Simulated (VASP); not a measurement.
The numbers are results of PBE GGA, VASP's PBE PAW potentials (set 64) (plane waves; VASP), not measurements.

The input files of a VASP run:

**POSCAR**
```
Co
1
    1.2801000000    -2.2171980000     0.0000000000
    1.2801000000     2.2171980000     0.0000000000
    0.0000000000     0.0000000000     4.1514000000
Co
2
Direct
  0.3333330000   0.6666670000   0.2500000000
  0.6666670000   0.3333330000   0.7500000000
```

### INCAR
```
ALGO  =  Normal
EDIFF  =  1E-6
ENCUT  =  400
GGA  =  PE
ISIF  =  2
ISMEAR  =  1
ISPIN  =  2
LASPH  =  T
LCHARG  =  F
LMAXMIX  =  4
LORBIT  =  10
LREAL  =  F
LWAVE  =  F
MAGMOM  =  1.8 1.8
NELM  =  100
PREC  =  Accurate
SIGMA  =  0.1
SYSTEM  =  Co
```

### KPOINTS
```
Automatic mesh
0
Gamma
4 4 2
0 0 0
```

POTCAR, in this order: Co (PBE.64 set). Program: vasp_std.

The resulting files:

OUTCAR:
```
 ion  position               nearest neighbor table
   1  0.333  0.667  0.250-   2 2.55   2 2.55   2 2.55   2 2.55   2 2.55   2 2.55
   2  0.667  0.333  0.750-   1 2.55   1 2.55   1 2.55   1 2.55   1 2.55   1 2.55
  LATTYP: Found a hexagonal cell.
 ALAT       =     2.5601997932
 C/A-ratio  =     1.6215140752
 Subroutine PRICEL returns:
 Original cell was already a primitive cell.
 Subroutine GETGRP returns: Found 24 space group operations
The static configuration has the point symmetry D_3d.
 The point group associated with its full space group is D_6h.
The dynamic configuration has the point symmetry D_3d.
The overall configuration has the point symmetry D_3d.
 Subroutine INISYM returns: Found 24 space group operations
 Subroutine IBZKPT returns following result:
 Found      8 irreducible k-points:

 Following reciprocal coordinates:
            Coordinates               Weight
  0.000000  0.000000  0.000000      1.000000
  0.250000  0.000000  0.000000      6.000000
  0.500000  0.000000  0.000000      3.000000
  0.250000  0.250000  0.000000      6.000000
  0.000000  0.000000  0.500000      1.000000
  0.250000  0.000000  0.500000      6.000000
  0.500000  0.000000  0.500000      3.000000
  0.250000  0.250000  0.500000      6.000000
   k-points           NKPTS =      8   k-points in BZ     NKDIM =      8   number of bands    NBANDS=     15
   number of dos      NEDOS =    301   number of ions     NIONS =      2
   total plane-waves  NPLWV =   9072
   dimension x,y,z NGX =    18 NGY =   18 NGZ =   28
   dimension x,y,z NGXF=    36 NGYF=   36 NGZF=   56
   ions per type =               2
   PREC   = accura    normal or accurate (medium, high low for compatibility)
   ISTART =      0    job   : 0-new  1-cont  2-samecut
   ICHARG =      2    charge: 1-file 2-atom 10-const
   ISPIN  =      2    spin polarized calculation?
   LNONCOLLINEAR =      F non collinear calculations
   LSORBIT =      F    spin-orbit coupling
   INIWAV =      1    electr: 0-lowe 1-rand  2-diag
...
```

File OSZICAR:
```
       N       E                     dE             d eps       ncg     rms          rms(c)
DAV:   1     0.699269542523E+02    0.69927E+02   -0.69856E+03   480   0.127E+03
DAV:   2    -0.143107472265E+02   -0.84238E+02   -0.77684E+02   480   0.234E+02
DAV:   3    -0.159853594996E+02   -0.16746E+01   -0.16345E+01   599   0.461E+01
DAV:   4    -0.160122626901E+02   -0.26903E-01   -0.26898E-01   713   0.433E+00
DAV:   5    -0.160123690004E+02   -0.10631E-03   -0.10631E-03   606   0.302E-01    0.140E+01
DAV:   6    -0.146500940689E+02    0.13623E+01   -0.17561E+01   480   0.779E+01    0.854E+00
DAV:   7    -0.139779251867E+02    0.67217E+00   -0.24089E+00   501   0.301E+01    0.375E+00
DAV:   8    -0.139695640591E+02    0.83611E-02   -0.17732E-02   649   0.127E+00    0.159E+00
DAV:   9    -0.139568944778E+02    0.12670E-01   -0.25767E-03   699   0.880E-01    0.483E-01
DAV:  10    -0.139552964929E+02    0.15980E-02   -0.24059E-03   615   0.860E-01    0.113E-01
DAV:  11    -0.139554044157E+02   -0.10792E-03   -0.19062E-04   615   0.232E-01    0.349E-02
DAV:  12    -0.139553987223E+02    0.56934E-05   -0.90520E-06   701   0.499E-02    0.205E-02
DAV:  13    -0.139553997073E+02   -0.98506E-06   -0.19074E-06   432   0.180E-02
   1 F= -.13955400E+02 E0= -.13955715E+02  d E =0.945654E-03  mag=     3.3771
```

File OUTCAR:
```
------------------------ aborting loop because EDIFF is reached ----------------------------------------
  FORCE on cell =-STRESS in cart. coord.  units (eV):
  Direction    XX          YY          ZZ          XY          YZ          ZX
  --------------------------------------------------------------------------------------
  Total       -2.2881480     -2.2881475     -1.8257205      0.0000000      0.0000000      0.0000000
  in kB     -155.5685293   -155.5684958   -124.1286202      0.0000000      0.0000000      0.0000000
  external PRESSURE =    -145.0885484 kB  Pullay stress =       0.0000000 kB
  volume of cell :       23.57
      direct lattice vectors                 reciprocal lattice vectors
     1.280100000 -2.217198000  0.000000000     0.390594485 -0.225509855  0.000000000
     1.280100000  2.217198000  0.000000000     0.390594485  0.225509855  0.000000000
     0.000000000  0.000000000  4.151400000     0.000000000  0.000000000  0.240882594
 POSITION                                       TOTAL-FORCE (eV/Angst)
 -----------------------------------------------------------------------------------
      1.28010      0.73907      1.03785        -0.000000      0.000000      0.000000
      1.28010     -0.73907      3.11355         0.000000      0.000000      0.000000
 -----------------------------------------------------------------------------------
    total drift:                                0.000000      0.000011     -0.000027
  FREE ENERGIE OF THE ION-ELECTRON SYSTEM (eV)
  ---------------------------------------------------
  free  energy   TOTEN  =       -13.9553997073 eV

  energy  without entropy=      -13.9563453614  energy(sigma->0) =      -13.95571493

 total charge

# of ion       s       p       d       tot
------------------------------------------
    1        0.458   0.440   7.229   8.127
    2        0.458   0.440   7.229   8.127
--------------------------------------------------
tot          0.916   0.881  14.457  16.254

 magnetization (x)

# of ion       s       p       d       tot
------------------------------------------
    1       -0.012  -0.038   1.765   1.715
    2       -0.012  -0.038   1.765   1.715
--------------------------------------------------
tot         -0.024  -0.076   3.531   3.430
```
(Selected blocks of OUTCAR.)

**OUTCAR**
```
 val. band max:        9.0936141516   @ k =   0.0000   0.0000   0.0000

 cond. band min:       9.1873363369   @ k =   0.5000   0.0000   0.5000


 Fermi energy:         9.1846174358

 spin component 1

 k-point     1 :       0.0000    0.0000    0.0000
  band No.  band energies     occupation
      1       0.6864      1.00000
      2       4.3610      1.00000
      3       6.6198      1.00000
      4       6.6819      1.00000
      5       6.6819      1.00000
      6       6.9519      1.00000
      7       6.9519      1.00000
      8       7.3400      1.00000
      9       7.3400      1.00000
     10       8.3041      1.00000
     11       8.3041      1.00000
     12       9.0755      1.03217
     13      14.7424      0.00000
     14      30.4082      0.00000
     15      32.2552      0.00000

 k-point     2 :       0.2500    0.0000    0.0000
  band No.  band energies     occupation
      1       2.5920      1.00000
      2       5.1029      1.00000
      3       5.9293      1.00000
      4       6.0927      1.00000
      5       6.6646      1.00000
      6       6.9404      1.00000
      7       7.1226      1.00000
      8       7.4527      1.00000
      9       7.4741      1.00000
     10       7.6454      1.00000
     11       8.4361      1.00000
     12      13.1749      0.00000
     13      15.2779      0.00000
     14      20.8969      0.00000
     15      26.0843      0.00000

 k-point     3 :       0.5000    0.0000    0.0000
  band No.  band energies     occupation
      1       4.7307      1.00000
      2       4.7655      1.00000
      3       5.0967      1.00000
      4       6.6193      1.00000
      5       6.7556      1.00000
      6       6.8096      1.00000
      7       7.0091      1.00000
      8       8.3474      1.00000
      9       8.4767      1.00000
     10       8.4957      1.00000
     11      10.2319     -0.00000
     12      12.0562      0.00000
     13      18.1927      0.00000
...
```

The compound is Co in the hcp structure. The cell was not relaxed at this level and is stretched: the negative pressure means that it would shrink if relaxed. The k-mesh is coarse (spacing up to 0.76 per Å, 2π included), so the numbers may not be converged in it. The valence band maximum printed below the conduction band minimum is no real gap: hcp Co is a metal, and the few k-points miss where its bands cross the Fermi level. The run is one of a series of settings (KPOINTS 4×4×2 Γ-centred mesh against the base run), some of them coarse on purpose.
